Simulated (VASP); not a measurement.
All values below come from PBE GGA, VASP's PBE PAW potentials (set 64) (plane waves; VASP).

The input files of a VASP run:

**INCAR**
```
SYSTEM = VN
PREC = Accurate
ENCUT = 520
EDIFF = 1E-6
NELM = 100
ALGO = Normal
LREAL = .FALSE.
LASPH = .TRUE.
ISMEAR = 1
SIGMA = 0.1
GGA = PE
LMAXMIX = 4
LWAVE = .FALSE.
LCHARG = .FALSE.
ISIF = 2
```

### KPOINTS
```
kpoints
0
gamma
1 1 1
```

POSCAR:
```
VN
1
    0.0000000000     2.0700000000     2.0700000000
    2.0700000000     0.0000000000     2.0700000000
    2.0700000000     2.0700000000     0.0000000000
V N
1 1
Direct
  0.0000000000   0.0000000000   0.0000000000
  0.5000000000   0.5000000000   0.5000000000
```

POTCAR, in this order: V_sv N (PBE.64 set). Program: vasp_std.

**Question.** What will the output report for the number of irreducible k-points (NKPTS), number of bands (NBANDS), largest plane-wave count, number of space-group operations, FFT grid (NGX, NGY, NGZ)?

**Answer.** 
The number of irreducible k-points (NKPTS) is 1 and the number of bands (NBANDS) is 13. The largest plane-wave count is 531 and the number of space-group operations is 48. The FFT grid (NGX, NGY, NGZ) is 24 × 24 × 24.

The compound is VN in the rock salt structure, which distorts at low temperature. The cell was not relaxed at this level. The k-mesh is coarse (spacing up to 2.63 per Å, 2π included), so the numbers may not be converged in it. The run is one of a series of settings (KPOINTS 1×1×1 Γ-centred mesh against the base run), some of them coarse on purpose. The run is not spin-polarised, so no magnetic state was tried.
